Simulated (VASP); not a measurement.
Computed with RPBE GGA, VASP's PBE PAW potentials (set 64) (plane waves; VASP).

Input for VASP

File POSCAR:
```
EuS
1.0
  0.0000000000   3.0447000000   3.0447000000
  3.0447000000   0.0000000000   3.0447000000
  3.0447000000   3.0447000000   0.0000000000
Eu S
1 1
Cart
  0.0000000000   0.0000000000   0.0000000000
  3.0447000000   3.0447000000   3.0447000000
```

**KPOINTS**
```
kpoints
0
Gamma
 7 7 7
```

INCAR:
```
! general
SYSTEM   =  EuS
PREC     =  Accurate
ENCUT    =  400
LREAL    =  .FALSE.
LASPH    =  .TRUE.

! electronic loop
EDIFF    =  1E-6
NELM     =  100
ALGO     =  Normal
LMAXMIX  =  6

! smearing
ISMEAR   =  0
SIGMA    =  0.05

! functional
GGA      =  RP

! ions
ISIF     =  2

! output
LWAVE    =  .FALSE.
LCHARG   =  .FALSE.
```

POTCAR, in this order: Eu_2 S (PBE.64 set). Program: vasp_std.

Output

File OUTCAR:
```
 ion  position               nearest neighbor table
   1  0.000  0.000  0.000-   2 3.04   2 3.04   2 3.04   2 3.04   2 3.04   2 3.04
   2  0.500  0.500  0.500-   1 3.04   1 3.04   1 3.04   1 3.04   1 3.04   1 3.04
  LATTYP: Found a face centered cubic cell.
 ALAT       =     6.0894000000
 Subroutine PRICEL returns:
 Original cell was already a primitive cell.
 Subroutine GETGRP returns: Found 48 space group operations
The static configuration has the point symmetry O_h .
The dynamic configuration has the point symmetry O_h .
 Subroutine INISYM returns: Found 48 space group operations
 Subroutine IBZKPT returns following result:
 Found     20 irreducible k-points:

 Following reciprocal coordinates:
            Coordinates               Weight
  0.000000  0.000000  0.000000      1.000000
  0.142857  0.000000  0.000000      8.000000
  0.285714  0.000000  0.000000      8.000000
  0.428571  0.000000  0.000000      8.000000
  0.142857  0.142857  0.000000      6.000000
  0.285714  0.142857  0.000000     24.000000
  0.428571  0.142857  0.000000     24.000000
 -0.428571  0.142857  0.000000     24.000000
 -0.285714  0.142857  0.000000     24.000000
...
```

### OSZICAR
```
       N       E                     dE             d eps       ncg     rms          rms(c)
DAV:   1     0.665515314564E+02    0.66552E+02   -0.52628E+03   448   0.913E+02
DAV:   2    -0.360253085842E+01   -0.70154E+02   -0.66144E+02   648   0.268E+02
DAV:   3    -0.101288147024E+02   -0.65263E+01   -0.63561E+01   734   0.626E+01
DAV:   4    -0.102408256662E+02   -0.11201E+00   -0.11184E+00   680   0.725E+00
DAV:   5    -0.102433733728E+02   -0.25477E-02   -0.25469E-02   746   0.103E+00    0.110E+01
DAV:   6    -0.990443615909E+01    0.33894E+00   -0.10385E+00   696   0.571E+00    0.803E+00
DAV:   7    -0.992890658366E+01   -0.24470E-01   -0.17808E-01   760   0.279E+00    0.333E+00
DAV:   8    -0.994318450701E+01   -0.14278E-01   -0.23438E-02   665   0.109E+00    0.203E-01
DAV:   9    -0.994430112123E+01   -0.11166E-02   -0.11119E-03   548   0.301E-01    0.147E-01
DAV:  10    -0.994527547718E+01   -0.97436E-03   -0.17670E-03   529   0.298E-01    0.800E-02
DAV:  11    -0.994526610109E+01    0.93761E-05   -0.13769E-04   709   0.814E-02    0.208E-02
DAV:  12    -0.994527036690E+01   -0.42658E-05   -0.10906E-05   560   0.258E-02    0.113E-02
DAV:  13    -0.994527037458E+01   -0.76733E-08   -0.31470E-06   760   0.130E-02
   1 F= -.99452704E+01 E0= -.99452704E+01  d E =-.485035E-12
```

OUTCAR:
```
------------------------ aborting loop because EDIFF is reached ----------------------------------------
  FORCE on cell =-STRESS in cart. coord.  units (eV):
  Direction    XX          YY          ZZ          XY          YZ          ZX
  --------------------------------------------------------------------------------------
  Total       -1.0415440     -1.0415440     -1.0415440      0.0000000      0.0000000      0.0000000
  in kB      -29.5613787    -29.5613787    -29.5613787      0.0000000      0.0000000      0.0000000
  external PRESSURE =     -29.5613787 kB  Pullay stress =       0.0000000 kB
  volume of cell :       56.45
      direct lattice vectors                 reciprocal lattice vectors
     0.000000000  3.044700000  3.044700000    -0.164219792  0.164219792  0.164219792
     3.044700000  0.000000000  3.044700000     0.164219792 -0.164219792  0.164219792
     3.044700000  3.044700000  0.000000000     0.164219792  0.164219792 -0.164219792
  FREE ENERGIE OF THE ION-ELECTRON SYSTEM (eV)
  ---------------------------------------------------
  free  energy   TOTEN  =        -9.9452703746 eV

  energy  without entropy=       -9.9452703746  energy(sigma->0) =       -9.94527037
```
(Selected blocks of OUTCAR.)

File OUTCAR:
```
 val. band max:        1.4388887290   @ k =   0.0000   0.0000   0.0000

 cond. band min:       3.8897108783   @ k =   0.4286   0.4286   0.0000


 Fermi energy:         1.6627599640

 k-point     1 :       0.0000    0.0000    0.0000
  band No.  band energies     occupation
      1     -14.9939      2.00000
      2     -14.9939      2.00000
      3     -14.9939      2.00000
      4      -9.3221      2.00000
      5       1.4389      2.00000
      6       1.4389      2.00000
      7       1.4389      2.00000
      8       4.9827      0.00000
      9       5.6526      0.00000
     10       5.6526      0.00000
     11       5.6526      0.00000

 k-point     2 :       0.1429    0.0000    0.0000
  band No.  band energies     occupation
      1     -15.0574      2.00000
      2     -14.9980      2.00000
      3     -14.9980      2.00000
      4      -9.1867      2.00000
      5       0.7737      2.00000
      6       1.1700      2.00000
      7       1.1700      2.00000
      8       5.5195      0.00000
      9       5.9692      0.00000
     10       5.9692      0.00000
     11       6.0095      0.00000

 k-point     3 :       0.2857    0.0000    0.0000
  band No.  band energies     occupation
      1     -15.1927      2.00000
      2     -15.0071      2.00000
      3     -15.0071      2.00000
      4      -8.8792      2.00000
      5      -0.2734      2.00000
      6       0.6888      2.00000
      7       0.6888      2.00000
      8       5.8956      0.00000
      9       6.8215      0.00000
     10       6.8215      0.00000
     11       7.4624      0.00000

 k-point     4 :       0.4286    0.0000    0.0000
  band No.  band energies     occupation
      1     -15.2947      2.00000
      2     -15.0145      2.00000
      3     -15.0145      2.00000
      4      -8.6264      2.00000
      5      -0.9343      2.00000
      6       0.3769      2.00000
      7       0.3769      2.00000
      8       6.6819      0.00000
      9       7.8495      0.00000
...
```

The 4f electrons are frozen in the core of the lanthanide potential, so 4f levels, which can set the real gap, and their magnetism are missing.

The compound is EuS in the rock salt structure. The cell was not relaxed at this level. The run is one of a series of settings (GGA = RP against the base run), some of them coarse on purpose.
